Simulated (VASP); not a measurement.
SnSeS: single point with PBE+D3(BJ)

Slab: SnSeS, a slab with vacuum.

```xyz
3
Lattice="3.6700 0.0000 0.0000 -1.8350 3.1783 0.0000 0.0000 0.0000 32.0000" Properties=species:S:1:pos:R:3 pbc="T T T"
Sn    0.0000    0.0000   16.0536
S     0.0000    2.1188   17.6402
Se    0.0000    2.1188   14.3062
```

The cell was built by a generator and needn't be a form met in nature.

* Program: VASP 6.6.1
* Task: single point
* Functional: PBE
* Dispersion: D3(BJ)
* Potentials or basis: VASP PAW PBE potentials, release 64 (Sn_d, S, Se)
* Cutoff: 520 eV
* k mesh: 9 × 9 × 1
* Occupations: gaussian, width 0.1 eV
* Spin: no spin polarisation

```yaml
Largest_force: 0.021 eV/Å
Band_gap_on_the_k_mesh: 0.23 eV, indirect (least direct gap 0.61 eV)
Dispersion_energy_per_atom: -0.245 eV
```

Forces in eV/Å, atoms in the order of the input:
```
Sn   0.000  0.000  0.021
S    0.000  0.000 -0.005
Se   0.000  0.000 -0.016
```

Levels at points of the mesh, in eV from the valence-band top:
```
           k point  band 11  band 12  band 13  band 14  band 15  band 16
(0.00, 0.00, 0.00)    -1.20     0.00     0.00     0.61     3.90     4.40
```

Wall time 3.2 min on 1 thread of AMD EPYC 7R13 Processor (Zen 3), with other jobs on the host, peak memory 0.47 GiB.

Caveat: spin-orbit coupling is left out, which moves the levels of the heavy elements.
